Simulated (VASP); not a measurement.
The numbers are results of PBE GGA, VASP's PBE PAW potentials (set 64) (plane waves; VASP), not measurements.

The input files of a VASP run:

### INCAR
```
SYSTEM  =  Al16
PREC  =  Normal; ENCUT  =  400; LREAL  =  F
LASPH  =  T
EDIFF  =  1E-5; NELM  =  100; NELMIN  =  4
ALGO  =  Normal
ISMEAR  =  1; SIGMA  =  0.1
GGA  =  PE
IBRION  =  2; NSW  =  50; ISIF  =  2
EDIFFG  =  -0.03
LWAVE  =  T; LCHARG  =  F
DIPOL  =  0.5 0.5 0.5
LDIPOL  =  T; IDIPOL  =  3
```

File POSCAR:
```
Al16
1
    5.7074358814     0.0000000000     0.0000000000
    2.8537174425     4.9427846712     0.0000000000
    0.0000000000     0.0000000000    20.9409509635
Al
16
Direct
  0.0000000000   0.0000000000   0.3330980000
  0.5000000000   0.0000000000   0.3330980000
  0.0000000000   0.5000000000   0.3330980000
  0.5000000000   0.5000000000   0.3330980000
  0.1666670000   0.1666670000   0.4443660000
  0.6666670000   0.1666670000   0.4443660000
  0.1666670000   0.6666670000   0.4443660000
  0.6666670000   0.6666670000   0.4443660000
 -0.1666670000   0.3333330000   0.5556340000
  0.3333330000   0.3333330000   0.5556340000
 -0.1666670000   0.8333330000   0.5556340000
  0.3333330000   0.8333330000   0.5556340000
  0.0000000000   0.0000000000   0.6669020000
  0.5000000000   0.0000000000   0.6669020000
  0.0000000000   0.5000000000   0.6669020000
  0.5000000000   0.5000000000   0.6669020000
```

**KPOINTS**
```
kpoints
0
gamma
 5 5 1
```

POTCAR, in this order: Al (PBE.64 set). Program: vasp_std.

Predict the energy per atom (σ→0), band gap (on the k-mesh).

```json
{
 "energy per atom (σ→0)": "-3.569 eV/atom",
 "band gap (on the k-mesh)": "none (metal, semimetal or under 0.01 eV)"
}
```

**OSZICAR**
```
...
       N       E                     dE             d eps       ncg     rms          rms(c)
DAV:   1    -0.570911437013E+02   -0.67180E-02   -0.10705E+00   363   0.454E+00    0.394E-01
DAV:   2    -0.570930777393E+02   -0.19340E-02   -0.42007E-02   389   0.101E+00    0.142E-01
DAV:   3    -0.570933704474E+02   -0.29271E-03   -0.29451E-03   472   0.260E-01    0.117E-01
DAV:   4    -0.570934112320E+02   -0.40785E-04   -0.17290E-04   504   0.585E-02    0.881E-02
DAV:   5    -0.570934494130E+02   -0.38181E-04   -0.64028E-05   371   0.327E-02    0.124E-02
DAV:   6    -0.570934531393E+02   -0.37263E-05   -0.16054E-05   297   0.162E-02
   8 F= -.57093453E+02 E0= -.57096758E+02  d E =-.389171E-01
```

The cell is a thin slab with vacuum, built from Al (fcc): (111) face.
